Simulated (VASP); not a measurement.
Calculation: PBE GGA, VASP's PBE PAW potentials (set 64) (plane waves; VASP).

The input files of a VASP run:

### INCAR
```
NELM = 100   ! most electronic steps
EDIFF = 1E-6
LASPH = .TRUE.
ALGO = Normal   ! blocked Davidson
PREC = Accurate
LMAXMIX = 6
NSW = 60
EDIFFG = -0.01
ISIF = 3
ENCUT = 480   ! plane-wave cut-off (eV)
SYSTEM = HgSe
LREAL = .FALSE.   ! projection in real space or not
LCHARG = .FALSE.
ISMEAR = 0
GGA = PE
IBRION = 2   ! conjugate gradients
SIGMA = 0.05   ! width (eV)
LWAVE = .FALSE.
```

File POSCAR:
```
HgSe
1
    0.0000000000     3.0400000000     3.0400000000
    3.0400000000     0.0000000000     3.0400000000
    3.0400000000     3.0400000000     0.0000000000
Hg Se
1 1
Direct
  0.0000000000   0.0000000000   0.0000000000
  0.7500000000   0.7500000000   0.7500000000
```

**KPOINTS**
```
Automatic mesh
0
Gamma
7 7 7
0 0 0
```

POTCAR, in this order: Hg Se (PBE.64 set). Program: vasp_std.

The run wrote:

### OSZICAR
```
       N       E                     dE             d eps       ncg     rms          rms(c)
DAV:   1     0.112193533415E+03    0.11219E+03   -0.81579E+03   520   0.115E+03
DAV:   2     0.380039366347E+00   -0.11181E+03   -0.10605E+03   575   0.274E+02
DAV:   3    -0.429383462655E+01   -0.46739E+01   -0.46510E+01   645   0.589E+01
DAV:   4    -0.431740305734E+01   -0.23568E-01   -0.23567E-01   530   0.432E+00
DAV:   5    -0.431752984441E+01   -0.12679E-03   -0.12679E-03   640   0.301E-01    0.847E+00
DAV:   6    -0.402048623752E+01    0.29704E+00   -0.62133E-01   745   0.122E+01    0.644E+00
DAV:   7    -0.400947665851E+01    0.11010E-01   -0.14047E-01   555   0.315E+00    0.275E+00
DAV:   8    -0.400860071898E+01    0.87594E-03   -0.18387E-02   545   0.198E+00    0.237E-01
DAV:   9    -0.400841766758E+01    0.18305E-03   -0.22923E-03   595   0.772E-01    0.100E-01
DAV:  10    -0.400841951149E+01   -0.18439E-05   -0.20100E-04   535   0.214E-01    0.322E-02
DAV:  11    -0.400843531443E+01   -0.15803E-04   -0.51769E-05   540   0.832E-02    0.151E-02
DAV:  12    -0.400843320250E+01    0.21119E-05   -0.13431E-05   610   0.591E-02    0.532E-03
DAV:  13    -0.400843347504E+01   -0.27254E-06   -0.14455E-06   442   0.818E-03
   1 F= -.40084335E+01 E0= -.40083210E+01  d E =-.400843E+01
       N       E                     dE             d eps       ncg     rms          rms(c)
DAV:   1    -0.633258087381E+01   -0.23241E+01   -0.50615E+01   535   0.924E+01    0.169E+01
DAV:   2    -0.439853261040E+01    0.19340E+01   -0.43899E+00   520   0.302E+01    0.588E+00
DAV:   3    -0.413886967045E+01    0.25966E+00   -0.50376E-01   560   0.771E+00    0.571E+00
DAV:   4    -0.408108736405E+01    0.57782E-01   -0.89498E-02   525   0.247E+00    0.160E+00
DAV:   5    -0.407809826861E+01    0.29891E-02   -0.70350E-03   555   0.920E-01    0.232E-01
DAV:   6    -0.407828368475E+01   -0.18542E-03   -0.99140E-04   575   0.287E-01    0.723E-02
DAV:   7    -0.407837056618E+01   -0.86881E-04   -0.77438E-05   585   0.713E-02    0.293E-02
DAV:   8    -0.407838551382E+01   -0.14948E-04   -0.21539E-05   585   0.516E-02    0.477E-03
DAV:   9    -0.407838675435E+01   -0.12405E-05   -0.94003E-07   461   0.788E-03    0.534E-03
DAV:  10    -0.407838696415E+01   -0.20980E-06   -0.42618E-07   400   0.521E-03
   2 F= -.40783870E+01 E0= -.40782745E+01  d E =-.699535E-01
       N       E                     dE             d eps       ncg     rms          rms(c)
DAV:   1    -0.424518746109E+01   -0.16680E+00   -0.33180E+00   545   0.223E+01    0.277E+00
DAV:   2    -0.410179723696E+01    0.14339E+00   -0.35851E-01   545   0.923E+00    0.908E-01
DAV:   3    -0.408719545739E+01    0.14602E-01   -0.48917E-02   530   0.220E+00    0.914E-01
DAV:   4    -0.408608156321E+01    0.11139E-02   -0.36880E-03   545   0.640E-01    0.852E-02
DAV:   5    -0.408594798508E+01    0.13358E-03   -0.10862E-03   540   0.487E-01    0.110E-01
DAV:   6    -0.408595905941E+01   -0.11074E-04   -0.14135E-04   560   0.154E-01    0.163E-02
DAV:   7    -0.408596026878E+01   -0.12094E-05   -0.18643E-06   476   0.178E-02    0.120E-02
DAV:   8    -0.408596302282E+01   -0.27540E-05   -0.32730E-06   560   0.131E-02    0.234E-03
DAV:   9    -0.408596304088E+01   -0.18059E-07   -0.52592E-08   315   0.192E-03
   3 F= -.40859630E+01 E0= -.40858506E+01  d E =-.775296E-01
```

File OUTCAR:
```
------------------------ aborting loop because EDIFF is reached ----------------------------------------
  FORCE on cell =-STRESS in cart. coord.  units (eV):
  Direction    XX          YY          ZZ          XY          YZ          ZX
  --------------------------------------------------------------------------------------
  Total        0.0078100      0.0078100      0.0078100      0.0000000      0.0000000      0.0000000
  in kB        0.2030137      0.2030137      0.2030137      0.0000000      0.0000000      0.0000000
  external PRESSURE =       0.2030137 kB  Pullay stress =       0.0000000 kB
  volume of cell :       61.64
      direct lattice vectors                 reciprocal lattice vectors
    -0.000000000  3.135223381  3.135223381    -0.159478270  0.159478270  0.159478270
     3.135223381  0.000000000  3.135223381     0.159478270 -0.159478270  0.159478270
     3.135223381  3.135223381  0.000000000     0.159478270  0.159478270 -0.159478270
  FREE ENERGIE OF THE ION-ELECTRON SYSTEM (eV)
  ---------------------------------------------------
  free  energy   TOTEN  =        -4.0859630409 eV

  energy  without entropy=       -4.0857381668  energy(sigma->0) =       -4.08585060

 reached required accuracy - stopping structural energy minimisation
```
(Selected blocks of OUTCAR.)

### CONTCAR
```
HgSe
   1.00000000000000
    -0.0000000000000000    3.1352233807779126    3.1352233807779126
     3.1352233807779126    0.0000000000000000    3.1352233807779126
     3.1352233807779126    3.1352233807779126    0.0000000000000000
  Hg              Se
     1     1
Direct
     0.0000000000000000    0.0000000000000000    0.0000000000000000
     0.7500000000000000    0.7500000000000000    0.7500000000000000
```

Energy and stress use the plane-wave basis of the starting cell.

The compound is HgSe in the zinc blende structure. This run relaxes it. Symmetry was kept, so distortions that lower it aren't found.
